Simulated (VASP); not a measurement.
Input:

```
NbC
1.0
    0.00000     2.22408     2.22408
    2.22408     0.00000     2.22408
    2.22408     2.22408     0.00000
Nb C
1 1
Direct
  0.00000   0.00000   0.00000
  0.50000   0.50000   0.50000
```

These are PBEsol GGA, VASP's PBE PAW potentials (set 64) (plane waves; VASP) values and carry that method's errors. Numerical set-up: 600 eV cut-off, 14×14×14 Γ-centred mesh, first-order Methfessel-Paxton smearing of 0.10 eV, potentials Nb_sv C.

Each row applies one change to this cell, which was relaxed at other settings and keeps the small stress of the first row; at a fixed cut-off the stress holds a Pulay part, so it need not integrate to ΔE exactly. Stress is in GPa, positive when the cell is compressed.

```csv
change,ΔE (meV/atom),σxx,σyy,σzz,"largest shear component, with its sign (GPa)"
none,0.0,-0.12,-0.12,-0.12,0.00
isotropic strain of +3.0 %,80.5,-23.66,-23.66,-23.66,0.00
biaxial strain of +1.5 % in the xy plane,11.9,-11.54,-11.54,-3.77,0.00
biaxial strain of -2.0 % in the xy plane,24.5,18.79,18.79,5.18,0.00
uniaxial strain of +1.5 % along y,4.8,-2.02,-9.78,-2.02,0.00
```

Failed runs are left out, and for metals the shear rows, which the mesh's noise covers.

The compound is NbC in the rock salt structure. The electron count is odd and the run is not spin-polarised, which forces a metal.
